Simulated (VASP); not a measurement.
# LaPtSO (P1) in VASP: single point with r2SCAN

Aim: the single point of LaPtSO with r2SCAN.

Everything below comes from runs of VASP 6.6.1. Logs are shortened: lines on timing, memory, paths and dates and some standing lists are left out, and cuts for length are marked.

### 1 The crystal as given

The typed cell holds 8 atoms: a = 3.901 Å, b = 3.953 Å, c = 8.426 Å, α = 90.77°, β = 89.84°, γ = 90.01°.

The cell was built by a generator and needn't be a form met in nature.

### 2 Single point, r2SCAN

Input file POSCAR:

```
LaPtSO
1.0
    3.9007111500     -0.0003904200      0.0052222500
   -0.0003904200      3.9526161500     -0.0258326800
    0.0116547100     -0.0576544700      8.4260436500
Pt O S La
2 2 2 2
Direct
    0.7480320000      0.2452610000      0.5016580000
    0.2303330000      0.7612370000      0.5011460000
    0.7543360000      0.2440840000      0.0035620000
    0.2501220000      0.7535480000      0.0016130000
    0.2498850000      0.2455000000      0.6929280000
    0.7434660000      0.7416480000      0.3080680000
    0.2571460000      0.2518960000      0.1304050000
    0.7553140000      0.7473270000      0.8647760000
```

Input file INCAR.step1:

```
  PREC = Accurate
  ENCUT = 520
  ISMEAR = 1
  SIGMA = 0.1205
  LREAL = F
  LASPH = T
  NELM = 100
  NBANDS = 43
  GGA = PE
  ALGO = Normal
  EDIFF = 1E-4
  LWAVE = T
  LCHARG = F
```

Input file INCAR.step2:

```
  PREC = Accurate
  ENCUT = 520
  EDIFF = 1E-6
  ISMEAR = 1
  SIGMA = 0.1205
  LREAL = F
  LASPH = T
  NELM = 100
  ALGO = Normal
  ISIF = 2
  LWAVE = F
  LCHARG = F
  METAGGA = R2SCAN
  LMIXTAU = T
  NBANDS = 43
  ISTART = 1
```

Input file KPOINTS:

```
Automatic mesh
0
Gamma
  5 5 2
  0.5 0 0.5
```

Potentials or basis: VASP PAW PBE potentials, release 64 (Pt, O, S, La).

Started as:

```console
> cat potpaw_PBE.64/Pt/POTCAR potpaw_PBE.64/O/POTCAR potpaw_PBE.64/S/POTCAR potpaw_PBE.64/La/POTCAR > POTCAR
> cp INCAR.step1 INCAR
> mpirun -np 1 vasp_std > vasp.out
> cp INCAR.step2 INCAR
> mpirun -np 1 vasp_std > vasp.out
```

OUTCAR:

```text
PREC = Accurate
   ENCUT = 520
   EDIFF = 1E-6
   ISMEAR = 1
   LREAL = F
   LASPH = T
   NELM = 100
   ISIF = 2
   METAGGA = R2SCAN
   ISTART = 1

 ion  position               nearest neighbor table
   1  0.748  0.245  0.502-   5 2.52   5 2.54   6 2.56   6 2.57   2 2.68   2 2.77   2 2.78   2 2.87

   2  0.230  0.761  0.501-   5 2.49   6 2.50   6 2.58   5 2.62   1 2.68   1 2.77   1 2.78   1 2.87
                             8 3.58
   3  0.754  0.244  0.004-   7 2.21   7 2.24   8 2.27   8 2.32
   4  0.250  0.754  0.002-   7 2.24   8 2.25   7 2.27   8 2.28
   5  0.250  0.245  0.693-   2 2.49   1 2.52   1 2.54   2 2.62   8 3.11   8 3.12   8 3.14   8 3.16

   6  0.743  0.742  0.308-   2 2.50   1 2.56   1 2.57   2 2.58   7 3.09   7 3.15   7 3.16   7 3.22

   7  0.257  0.252  0.130-   3 2.21   3 2.24   4 2.24   4 2.27   6 3.09   6 3.15   6 3.16   6 3.22
                             8 3.55   8 3.57   8 3.57   8 3.58
   8  0.755  0.747  0.865-   4 2.25   3 2.27   4 2.28   3 2.32   5 3.11   5 3.12   5 3.14   5 3.16
                             7 3.55   7 3.57   7 3.57   2 3.58   7 3.58

  LATTYP: Found a triclinic cell.
 ALAT       =    11.6309617149
 B/A-ratio  =     0.3398429710
 C/A-ratio  =     0.3353733561
 COS(alpha) =     0.0002076097
 COS(beta)  =     0.0021135344
 COS(gamma) =     0.6893775208

  Lattice vectors:

 A1 = (   0.0124355500,  -7.9628867700,   8.4777090100)
 A2 = (   0.0003904200,  -3.9526161500,   0.0258326800)
 A3 = (   3.9007111500,  -0.0003904200,   0.0052222500)

Analysis of symmetry for initial positions (statically):
=====================================================================
 Subroutine PRICEL returns:
 Original cell was already a primitive cell.

 Routine SETGRP: Setting up the symmetry group for a
 triclinic supercell.

 Subroutine GETGRP returns: Found  1 space group operations
 (whereof  1 operations were pure point group operations)
 out of a pool of  2 trial point group operations.

The static configuration has the point symmetry C_1 .

Analysis of symmetry for dynamics (positions and initial velocities):
=====================================================================
 Subroutine PRICEL returns:
 Original cell was already a primitive cell.

 Routine SETGRP: Setting up the symmetry group for a
 triclinic supercell.

 Subroutine GETGRP returns: Found  1 space group operations
 (whereof  1 operations were pure point group operations)
 out of a pool of  2 trial point group operations.

The dynamic configuration has the point symmetry C_1 .

 Subroutine INISYM returns: Found  1 space group operations
 (whereof  1 operations are pure point group operations),
 and found     1 'primitive' translations

----------------------------------------------------------------------------------------

                                     Primitive cell

  volume of cell :     129.9068

  direct lattice vectors                    reciprocal lattice vectors
     3.900711150 -0.000390420  0.005222250     0.256363986  0.000023006 -0.000354439
    -0.000390420  3.952616150 -0.025832680     0.000023006  0.253008309  0.001731156
     0.011654710 -0.057654470  8.426043650    -0.000158817  0.000775662  0.118685188

  length of vectors
     3.900714665  3.952700584  8.426248956     0.256364232  0.253014233  0.118687828

  position of ions in fractional coordinates (direct lattice)
     0.748032000  0.245261000  0.501658000
     0.230333000  0.761237000  0.501146000
     0.754336000  0.244084000  0.003562000
     0.250122000  0.753548000  0.001613000
     0.249885000  0.245500000  0.692928000
     0.743466000  0.741648000  0.308068000
     0.257146000  0.251896000  0.130405000
     0.755314000  0.747327000  0.864776000

  ion indices of the primitive-cell ions
   primitive index   ion index
                 1           1
                 2           2
                 3           3
                 4           4
                 5           5
                 6           6
                 7           7
                 8           8

----------------------------------------------------------------------------------------

 KPOINTS: Automatic mesh

Automatic generation of k-mesh.
 Grid dimensions read from file:
 generate k-points for:    5    5    2

 Generating k-lattice:

  Cartesian coordinates                     Fractional coordinates (reciprocal lattice)
     0.051272797  0.000004601 -0.000070888     0.200000000  0.000000000  0.000000000
     0.000004601  0.050601662  0.000346231     0.000000000  0.200000000  0.000000000
    -0.000079409  0.000387831  0.059342594     0.000000000 -0.000000000  0.500000000

  Length of vectors
     0.051272846  0.050602847  0.059343914

  Shift w.r.t. Gamma in fractional coordinates (k-lattice)
     0.500000000  0.000000000  0.500000000

 Subroutine IBZKPT returns following result:
 ===========================================

 Found     25 irreducible k-points:

 Following reciprocal coordinates:
            Coordinates               Weight
  0.100000 -0.000000  0.250000      2.000000
  0.300000  0.000000  0.250000      2.000000
  0.500000  0.000000  0.250000      2.000000
 -0.300000 -0.000000  0.250000      2.000000
 -0.100000 -0.000000  0.250000      2.000000
  0.100000  0.200000  0.250000      2.000000
[... 16 lines left out ...]
  0.500000 -0.200000  0.250000      2.000000
 -0.300000 -0.200000  0.250000      2.000000
   k-points           NKPTS =     25   k-points in BZ     NKDIM =     25   number of bands    NBANDS=     43
   number of dos      NEDOS =    301   number of ions     NIONS =      8
   total plane-waves  NPLWV =  57600
   dimension x,y,z NGX =    30 NGY =   30 NGZ =   64
   dimension x,y,z NGXF=    60 NGYF=   60 NGZF=  128
   ions per type =               2   2   2   2
   NGX,Y,Z   is equivalent  to a cutoff of  12.79, 12.62, 12.63 a.u.
   NGXF,Y,Z  is equivalent  to a cutoff of  25.57, 25.24, 25.25 a.u.
 SYSTEM =  unknown system
   PREC   = accura    normal or accurate (medium, high low for compatibility)
   ISTART =      1    job   : 0-new  1-cont  2-samecut
   ICHARG =      0    charge: 1-file 2-atom 10-const
   ISPIN  =      1    spin polarized calculation?
   LNONCOLLINEAR =      F non collinear calculations
   LSORBIT =      F    spin-orbit coupling
   LASPH  =      T    aspherical Exc in radial PAW
   ENCUT  =  520.0 eV  38.22 Ry    6.18 a.u.   7.25  7.35 15.67*2*pi/ulx,y,z
   NELM   =    100;   NELMIN=  2; NELMDL=  0     # of ELM steps
   EDIFF  = 0.1E-05   stopping-criterion for ELM
   LREAL  =      F    real-space projection
   EDIFFG = 0.1E-04   stopping-criterion for IOM
   NSW    =      0    number of steps for IOM
   IBRION =     -1    ionic relax: 0-MD 1-quasi-New 2-CG
   NFREE  =      0    steps in history (QN), initial steepest desc. (CG)
   ISIF   =      2    stress and relaxation
   ISYM   =      2    0-nonsym 1-usesym 2-fastsym
   POTIM  = 0.5000    time-step for ionic-motion
   TEBEG  =    0.0;   TEEND  =   0.0 temperature during run
   PSTRESS=    0.0 pullay stress
   NELECT =      66.0000    total number of electrons
   NUPDOWN=      -1.0000    fix difference up-down
   EMIN   =  10.00;   EMAX   =-10.00  energy-range for DOS
   EFERMI =   0.00;   METHOD = LEGACY
   ISMEAR =     1;   SIGMA  =   0.12  broadening in eV -4-tet -1-fermi 0-gaus
   EFERMI_NEDOS =   21; number of points for ismear=-14 and -15
   IALGO  =     38    algorithm
   IMIX   =      4    mixing-type and parameters
     AMIX     =   0.40;   BMIX     =  1.00
     AMIX_MAG =   1.60;   BMIX_MAG =  1.00
  volume/ion in A,a.u.               =      16.24       109.58
  Fermi-wavevector in a.u.,A,eV,Ry     =   1.306308  2.468564 23.217525  1.706440
  Thomas-Fermi vector in A             =   2.437119
   LORBIT       =      0    0 simple, 1 ext, 2 COOP (PROOUT), +10 PAW based schemes
   METAGGA = R2SCAN    functional components
   LHFCALC =     F    Hartree Fock is set to
   AEXX    =    0.0000 exact exchange contribution
   IVDW    =     0    specifies the selected vdW correction
   LEPSILON=     F    determine dielectric tensor
   LRPA    =     F    only Hartree local field effects (RPA)
 non-spin polarized calculation
 Methfessel and Paxton  Order N= 1 SIGMA  =   0.12
  energy-cutoff  :      520.00
  volume of cell :      129.91
 maximum number of plane-waves:      3513
 NGX is ok and might be reduce to    30
   NGX = 15   NGY = 15   NGZ = 31

 number of electron      65.9999999 magnetization

 Free energy of the ion-electron system (eV)
  ---------------------------------------------------
  ext. energy  EPLUGINS =         0.00000000
  ---------------------------------------------------
  free energy    TOTEN  =      -205.36148421 eV

  energy without entropy =     -205.36559197  energy(sigma->0) =     -205.36285346

 E-fermi :   9.3653     XC(G=0): -12.2228

 val. band max:        9.3524646346   @ k =  -0.1000  -0.2000   0.2500
 cond. band min:       9.3730401464   @ k =   0.5000   0.2000   0.2500
 fundamental gap:      0.0205755118
 Fermi energy:         9.3653470870

 k-point     1 :       0.1000   -0.0000    0.2500
  band No.  band energies     occupation
      1     -23.3294      2.00000
      2     -22.8148      2.00000
      3     -11.3771      2.00000
      4     -10.5316      2.00000
      5      -7.0267      2.00000
      6      -6.9752      2.00000
[... 35 lines left out ...]
     42      13.6421      0.00000
     43      13.6692      0.00000

 k-point     2 :       0.3000    0.0000    0.2500
  band No.  band energies     occupation
      1     -23.1933      2.00000
      2     -22.8339      2.00000
      3     -11.6550      2.00000
      4     -11.3021      2.00000
      5      -6.8038      2.00000
      6      -6.7679      2.00000
[... 35 lines left out ...]
     42      13.6222      0.00000
     43      13.6726      0.00000

 k-point     3 :       0.5000    0.0000    0.2500
  band No.  band energies     occupation
      1     -23.0763      2.00000
      2     -22.8772      2.00000
      3     -11.8411      2.00000
      4     -11.6755      2.00000
      5      -6.5274      2.00000
      6      -6.4531      2.00000
[... 919 lines left out ...]
      6      -6.8246      2.00000
[... 35 lines left out ...]
     42      13.6405      0.00000
     43      13.7002      0.00000

 k-point    24 :      -0.3000   -0.2000    0.2500
  band No.  band energies     occupation
      1     -23.1404      2.00000
      2     -22.8233      2.00000
      3     -11.7978      2.00000
      4     -11.5568      2.00000
      5      -7.3188      2.00000
      6      -6.7275      2.00000
[... 35 lines left out ...]
     42      13.5818      0.00000
     43      13.7045      0.00000

 [... further k-points ...]
[... 5 lines left out ...]
  --------------------------------------------------------------------------------------
  -------------------------------------------------------------------------------------
  Total       12.8051009     10.5689024     10.8968929     -0.1331614      1.0276113      0.1470506
  in kB      157.9289248    130.3492571    134.3944570     -1.6423175     12.6738207      1.8136168
  external PRESSURE =     140.8908796 kB  Pullay stress =       0.0000000 kB

 VOLUME and BASIS-vectors are now :
 -----------------------------------------------------------------------------
  energy-cutoff  :      520.00
  volume of cell :      129.91
      direct lattice vectors                 reciprocal lattice vectors
     3.900711150 -0.000390420  0.005222250     0.256363986  0.000023006 -0.000354439
    -0.000390420  3.952616150 -0.025832680     0.000023006  0.253008309  0.001731156
     0.011654710 -0.057654470  8.426043650    -0.000158817  0.000775662  0.118685188

 POSITION                                       TOTAL-FORCE (eV/Angst)
 -----------------------------------------------------------------------------------
      2.92361      0.94021      4.22456        -0.346020      0.352889     -0.077967
      0.90401      2.97989      4.20422         0.169465     -0.116756     -0.081407
      2.94239      0.96427      0.02765         0.068322      0.269717     -0.712163
      0.97538      2.97830     -0.00457         0.183281     -0.322439     -0.271413
      0.98271      0.93032      5.83360         0.179641     -0.091087      0.182048
      2.90335      2.91340      2.58052         0.157119     -0.032618      0.069117
      1.00447      0.98803      1.09363        -0.288933      0.122649      3.896392
      2.95605      2.90374      7.27128        -0.122875     -0.182354     -3.004607
 -----------------------------------------------------------------------------------
    total drift:                                0.000212     -0.000642      0.001077

  FREE ENERGIE OF THE ION-ELECTRON SYSTEM (eV)
  ---------------------------------------------------
  free  energy   TOTEN  =      -205.3614842081 eV

  energy  without entropy=     -205.3655919700  energy(sigma->0) =     -205.36285346
```

Wall time 9.7 min (1 thread of Intel Xeon Platinum 8559C (Emerald Rapids), shared host); peak memory 0.35 GiB.

What came out:

| Quantity | Value |
| --- | --- |
| Free energy | -205.3615 eV |
| Pressure | 14.1 GPa |
| Largest force | 3.909 eV/Å |
| Band gap on the k mesh | none (metal or under the smearing width) |

Forces on the atoms (eV/Å):
```
Pt  -0.346  0.353 -0.078
Pt   0.169 -0.117 -0.081
O    0.068  0.270 -0.712
O    0.183 -0.322 -0.271
S    0.180 -0.091  0.182
S    0.157 -0.033  0.069
La  -0.289  0.123  3.896
La  -0.123 -0.182 -3.005
```

Caveat: the k mesh is coarse (spacing up to 0.37 Å⁻¹), so the values aren't converged; the PAW data sets were made with another functional, which shifts forces and pressure a little. The run has no spin-orbit coupling, so splittings on La, Pt are missing.
